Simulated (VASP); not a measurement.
# Hg₇Te₈: saddle point by the improved dimer method

Hg₇Te₈, defect, 15 atoms in the cell. PBE, improved dimer method; PAW potentials Hg, Te (PBE set).

Path: a Hg atom hops into a neighbouring Hg vacancy; Atoms free in the vibrations (from 0): 0, 9, 10, 12, 14.

## Input

INCAR.step1:
```
ALGO = Normal
EDIFF = 1E-7
EDIFFG = -0.005
ENCUT = 250
IBRION = 2
ISIF = 2
ISMEAR = 0
ISYM = 0
KPAR = 4
LASPH = True
LCHARG = False
LREAL = False
LWAVE = False
NELM = 100
NSW = 100
POTIM = 0.5
PREC = Accurate
SIGMA = 0.05
```

INCAR.step2, as INCAR.step1 but for:
```
- EDIFF = 1E-7
- EDIFFG = -0.005
+ EDIFF = 1E-6
+ EDIFFG = -0.02
```

INCAR.step3, as INCAR.step2 but for:
```
- IBRION = 2
- ISIF = 2
- NSW = 100
- POTIM = 0.5
+ IBRION = 44
+ NSW = 300
```

INCAR.step4, as INCAR.step3 but for:
```
- EDIFF = 1E-6
- EDIFFG = -0.02
- IBRION = 44
- NSW = 300
+ EDIFF = 1E-7
+ IBRION = 5
+ NFREE = 2
+ NSW = 1
+ POTIM = 0.015
```

KPOINTS:
```
k-points
0
Gamma
  2 2 2
```

POSCAR.step1:
```
Hg7Te8
1.0
    0.0000000000      6.4290000000      6.4290000000
    6.4290000000      0.0000000000      6.4290000000
    6.4290000000      6.4290000000      0.0000000000
Hg Te
7 8
Direct
    0.0000000000      0.0000000000      0.5000000000
    0.0000000000      0.5000000000      0.0000000000
    0.0000000000      0.5000000000      0.5000000000
    0.5000000000      0.0000000000      0.0000000000
    0.5000000000      0.0000000000      0.5000000000
    0.5000000000      0.5000000000      0.0000000000
    0.5000000000      0.5000000000      0.5000000000
    0.3750000000      0.3750000000      0.3750000000
    0.3750000000      0.3750000000      0.8750000000
    0.3750000000      0.8750000000      0.3750000000
    0.3750000000      0.8750000000      0.8750000000
    0.8750000000      0.3750000000      0.3750000000
    0.8750000000      0.3750000000      0.8750000000
    0.8750000000      0.8750000000      0.3750000000
    0.8750000000      0.8750000000      0.8750000000
```

POSCAR.step2:
```
Hg7Te8
1.0
    0.0000000000      6.4290000000      6.4290000000
    6.4290000000      0.0000000000      6.4290000000
    6.4290000000      6.4290000000      0.0000000000
Hg Te
7 8
Direct
    0.0000000000      0.0000000000      0.0000000000
    0.0000000000      0.5000000000      0.0000000000
    0.0000000000      0.5000000000      0.5000000000
    0.5000000000      0.0000000000      0.0000000000
    0.5000000000      0.0000000000      0.5000000000
    0.5000000000      0.5000000000      0.0000000000
    0.5000000000      0.5000000000      0.5000000000
    0.3750000000      0.3750000000      0.3750000000
    0.3750000000      0.3750000000      0.8750000000
    0.3750000000      0.8750000000      0.3750000000
    0.3750000000      0.8750000000      0.8750000000
    0.8750000000      0.3750000000      0.3750000000
    0.8750000000      0.3750000000      0.8750000000
    0.8750000000      0.8750000000      0.3750000000
    0.8750000000      0.8750000000      0.8750000000
```

POSCAR.step3:
```
Hg7Te8                                  
1.0
    0.0000000000      6.4290000000      6.4290000000
    6.4290000000      0.0000000000      6.4290000000
    6.4290000000      6.4290000000      0.0000000000
Hg Te
7 8
Direct
    1.0252722741      1.0381687667      0.7012451719
    0.9852793427      0.5068155034      0.9849486675
    0.9823765642      0.5163747156      0.4812716316
    0.5019618604      0.9896866408      0.9922795312
    0.5182460838      0.9799001374      0.4836000410
    0.5098016361      0.5074036657      0.9746592839
    0.5070123625      0.5109263853      0.4757544205
    0.3721033001      0.3751987868      0.3627311301
    0.3767041360      0.3752373069      0.8581206685
    0.3603950126      0.8842333276      0.3556470723
    0.3610440480      0.8830717140      0.8640256103
    0.8829975136      0.3606194583      0.3579738098
    0.8871191639      0.3512878978      0.8659242771
    0.8938922074      0.8878363911      0.3389180312
    0.8358292919      0.8377683703      0.8949730327

    0.6577866635      0.6577865179      0.0002330164
    0.0062997079      0.0065318442     -0.0000010252
   -0.1005032204     -0.1002681715      0.0000018880
    0.0065322524      0.0063014402     -0.0000015191
   -0.1002690151     -0.1005041947      0.0000013258
   -0.0469847625     -0.0469843523     -0.0535206192
   -0.0469845944     -0.0469857942      0.0532858172
   -0.0359663881     -0.0359674239      0.0001819668
   -0.0580018860     -0.0580027078      0.0001808923
   -0.0124699015     -0.0814986961     -0.0457123883
   -0.0818324821     -0.0121376664      0.0456830561
   -0.0814994137     -0.0124692045     -0.0457126300
   -0.0121372798     -0.0818327643      0.0456837760
    0.0333937804      0.0333939706     -0.0001521071
   -0.1273634607     -0.1273627972     -0.0001514496
```

POSCAR.step4:
```
Hg7Te8
1.0
    0.0000000000      6.4290000000      6.4290000000
    6.4290000000      0.0000000000      6.4290000000
    6.4290000000      6.4290000000      0.0000000000
Hg Te
7 8
Selective dynamics
Direct
    0.0304592524      0.0307085588      0.7031998056  T T T
    0.0009969183      0.4405099619      0.0121996830  F F F
    0.9860494567      0.5618252418      0.4581053640  F F F
    0.4399461804      0.0014798785      0.0126147864  F F F
    0.5615253833      0.9862521017      0.4584429738  F F F
    0.5120939794      0.5123415807      0.9716194230  F F F
    0.5119222874      0.5119561849      0.4708889790  F F F
    0.3815257985      0.3818339487      0.3514282920  F F F
    0.3737311350      0.3743363212      0.8592924828  F F F
    0.3410682490      0.8904907148      0.3961042815  T T T
    0.3419320088      0.8908225502      0.8377823153  T T T
    0.8903643593      0.3411973843      0.3959572641  F F F
    0.8904784064      0.3421091449      0.8375119585  T T T
    0.9240050242      0.9243071356      0.3078541723  F F F
    0.8139363581      0.8143583595      0.9190705982  T T T
```

POSCAR.step5:
```
Hg7Te8
1.0
    0.0000000000      6.4290000000      6.4290000000
    6.4290000000      0.0000000000      6.4290000000
    6.4290000000      6.4290000000      0.0000000000
Hg Te
7 8
Selective dynamics
Direct
    0.9810157806      0.9810158589      0.5189846258  T T T
    0.9810157145      0.5189847334      0.9810157422  F F F
    0.9810147141      0.5189848290      0.5189847667  F F F
    0.5189846077      0.9810158978      0.9810158510  F F F
    0.5189849023      0.9810146793      0.5189848076  F F F
    0.5189848408      0.5189848175      0.9810146543  F F F
    0.4999997758      0.4999997756      0.4999997781  F F F
    0.3730136705      0.3730135843      0.3730135999  F F F
    0.3730138115      0.3730138809      0.8809582231  F F F
    0.3730138866      0.8809581858      0.3730138865  T T T
    0.3321506935      0.8892831263      0.8892832475  T T T
    0.8809582140      0.3730138786      0.3730138090  F F F
    0.8892831946      0.3321505906      0.8892832243  T T T
    0.8892831947      0.8892830985      0.3321507525  F F F
    0.8892829987      0.8892830634      0.8892830315  T T T
```

Commands (each step's output is kept before the next begins):
```
cat potpaw_PBE.64/Hg/POTCAR potpaw_PBE.64/Te/POTCAR > POTCAR
cp INCAR.step1 INCAR
cp POSCAR.step1 POSCAR
mpirun -np 8 vasp_std > vasp.out
cp INCAR.step2 INCAR
cp POSCAR.step2 POSCAR
mpirun -np 8 vasp_std > vasp.out
# the block under the positions in POSCAR is the starting axis: the straight line between the two relaxed ends
cp INCAR.step3 INCAR
cp POSCAR.step3 POSCAR
mpirun -np 8 vasp_std > vasp.out
# POSCAR: the saddle point
cp INCAR.step4 INCAR
cp POSCAR.step4 POSCAR
mpirun -np 8 vasp_std > vasp.out
# POSCAR: the relaxed minimum
cp POSCAR.step5 POSCAR
mpirun -np 8 vasp_std > vasp.out
```

## Result

- Barrier (eV): 0.833
- Barrier with zero-point energies (eV): 0.827
- Imaginary frequency (cm⁻¹): 40
- Imaginary modes at the saddle: 1
- Attempt frequency (THz): 4.1
- Force evaluations of the dimer: 100
- Largest force left (eV/Å): 0.0127
- Ionic steps, all stages: 186
- Electronic steps, all stages: 1153

Vibrations (cm⁻¹; a negative value is imaginary):

| Mode | Minimum | Saddle |
|---|---|---|
| 1 | 122 | 131 |
| 2 | 110 | 126 |
| 3 | 106 | 110 |
| 4 | 103 | 107 |
| 5 | 102 | 101 |
| 6 | 101 | 101 |
| 7 | 99 | 96 |
| 8 | 96 | 86 |
| 9 | 92 | 84 |
| 10 | 88 | 77 |
| 11 | 82 | 72 |
| 12 | 75 | 48 |
| 13 | 59 | 42 |
| 14 | 44 | 28 |
| 15 | 32 | -40 |

Harmonic rate, classical:

| Temperature (K) | Jumps per second |
|---|---|
| 300 | 0.042 |
| 600 | 4.2e+05 |
| 900 | 8.9e+07 |

The cell is HgTe (16 atoms) with one Hg atom missing.

Limits: the cell holds 15 atoms, so the vacancy or interstitial meets its own images and the barrier isn't that of a lone defect; the attempt frequency counts five atoms alone, the hopping one and four around it, while all others are held.

VASP 6.6.1 took 2786 s on 8 cores (Intel Xeon Platinum 8488C (Sapphire Rapids)), a shared host.
